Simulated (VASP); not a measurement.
Method: PBEsol GGA, VASP's PBE PAW potentials (set 64) (plane waves; VASP).

VASP ran on this input.

POSCAR:
```
HfGe2
1.0
  1.8868226175  -7.3513371831   0.0000000000
  1.8868226175   7.3513371831   0.0000000000
  0.0000000000   0.0000000000   3.7516709291
Hf Ge
2 4
Direct
  0.8957487239   0.1042512761   0.2500000000
  0.1042512761   0.8957487239   0.7500000000
  0.2501036956   0.7498963044   0.2500000000
  0.7498963044   0.2501036956   0.7500000000
  0.5614192407   0.4385807593   0.2500000000
  0.4385807593   0.5614192407   0.7500000000
```

File KPOINTS:
```
Automatic mesh
0
Gamma
9 9 9
0 0 0
```

### INCAR
```
SYSTEM = HfGe2
PREC = Accurate; ENCUT = 400; LREAL = .False.
LASPH = .True.
EDIFF = 1E-7; NELM = 100; ALGO = Normal
LMAXMIX = 6
ISMEAR = -5
GGA = PS
ISIF = 2
LWAVE = .False.; LCHARG = .True.; LORBIT = 11
NEDOS = 601
LEFG = .True.
```

POTCAR, in this order: Hf_pv Ge_d (PBE.64 set). Program: vasp_std.

Unless said otherwise, spin-orbit coupling is left out, though it shifts the bands of the heavy elements here.

Task: Estimate the energy per atom (σ→0), band gap (on the k-mesh).

Result: 
| Property | Result |
|---|---|
| energy per atom (σ→0) | -7.357 eV/atom |
| band gap (on the k-mesh) | none (metal, semimetal or under 0.01 eV) |

**OSZICAR**
```
...
DAV:  11    -0.441410763741E+02    0.64319E-04   -0.98825E-04 15359   0.282E-01    0.835E-02
DAV:  12    -0.441410658214E+02    0.10553E-04   -0.83939E-05 13628   0.831E-02    0.203E-02
DAV:  13    -0.441410671471E+02   -0.13256E-05   -0.56759E-06 15199   0.267E-02    0.145E-02
DAV:  14    -0.441410685277E+02   -0.13806E-05   -0.19743E-06 15068   0.857E-03    0.896E-03
DAV:  15    -0.441410679530E+02    0.57474E-06   -0.30270E-07 10204   0.362E-03    0.675E-04
DAV:  16    -0.441410680593E+02   -0.10637E-06   -0.24023E-08  7484   0.153E-03    0.919E-04
DAV:  17    -0.441410680826E+02   -0.23272E-07   -0.56164E-09  7389   0.869E-04
   1 F= -.44141068E+02 E0= -.44141068E+02  d E =0.000000E+00
```

The structure comes from a measured HfGe2 entry (Cmcm) of the Crystallography Open Database, whose conditions weren't checked. It was relaxed first.
